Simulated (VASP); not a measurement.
Here is the system:

```
CELL_PARAMETERS angstrom
      6.24034     0.00000     0.00000
      0.00000     6.24034     0.00000
      0.00000     0.00000     6.24034
ATOMIC_POSITIONS crystal
  Cs 0.00000 0.00000 0.00000
  Sn 0.50000 0.50000 0.50000
  I  0.50000 0.00000 0.50000
  I  0.00000 0.50000 0.50000
  I  0.50000 0.50000 0.00000
```

Calculation: PBE GGA, VASP's PBE PAW potentials (set 64) (plane waves; VASP 6.6.1). Run with 480 eV cut-off, 6×6×6 Γ-centred mesh, Gaussian smearing of 0.050 eV, potentials Cs_sv Sn_d I.

Unless said otherwise, spin-orbit coupling is left out, though it shifts the bands of the heavy elements here.

Each row applies one change to this cell, which was relaxed at other settings and keeps the small stress of the first row; at a fixed cut-off the stress holds a Pulay part, so it need not integrate to ΔE exactly. Stress is in GPa, positive when the cell is compressed; gaps are those on the k-mesh, and 0.00 means metallic.

| change | ΔE (meV/atom) | σxx | σyy | σzz | largest shear component, with its sign (GPa) | largest force (eV/Å) | gap (eV) |
|---|---|---|---|---|---|---|---|
| none | 0.0 | 0.35 | 0.35 | 0.35 | 0.00 | 0.000 | 0.38 |
| shear strain γ_xy = +0.5 % | 0.0 | 0.35 | 0.35 | 0.35 | -0.02 | 0.000 | 0.38 |
| shear strain γ_xy = -0.5 % | 0.0 | 0.35 | 0.35 | 0.35 | 0.02 | 0.000 | 0.38 |
| shear strain γ_xy = +1.0 % | 0.1 | 0.35 | 0.35 | 0.35 | -0.04 | 0.000 | 0.37 |
| shear strain γ_xy = -1.0 % | 0.1 | 0.35 | 0.35 | 0.35 | 0.04 | 0.000 | 0.37 |
| shear strain γ_xy = +1.5 % | 0.2 | 0.36 | 0.36 | 0.35 | -0.07 | 0.000 | 0.37 |
| shear strain γ_xy = -1.5 % | 0.2 | 0.35 | 0.35 | 0.35 | 0.07 | 0.000 | 0.37 |
| shear strain γ_xy = +2.0 % | 0.3 | 0.36 | 0.36 | 0.35 | -0.09 | 0.000 | 0.36 |
| shear strain γ_xy = -2.0 % | 0.3 | 0.36 | 0.36 | 0.35 | 0.09 | 0.000 | 0.36 |
| shear strain γ_xy = +2.5 % | 0.4 | 0.36 | 0.36 | 0.35 | -0.11 | 0.000 | 0.36 |
| shear strain γ_xy = -2.5 % | 0.4 | 0.36 | 0.36 | 0.35 | 0.11 | 0.000 | 0.36 |
| shear strain γ_xy = +3.0 % | 0.6 | 0.36 | 0.36 | 0.35 | -0.13 | 0.000 | 0.36 |
| shear strain γ_xy = -3.0 % | 0.6 | 0.36 | 0.36 | 0.35 | 0.13 | 0.000 | 0.36 |

Failed runs are left out, and for metals the shear rows, which the mesh's noise covers.

The compound is CsSnI3 in the cubic perovskite structure, the ideal cubic form; the compound distorts at low or room temperature.
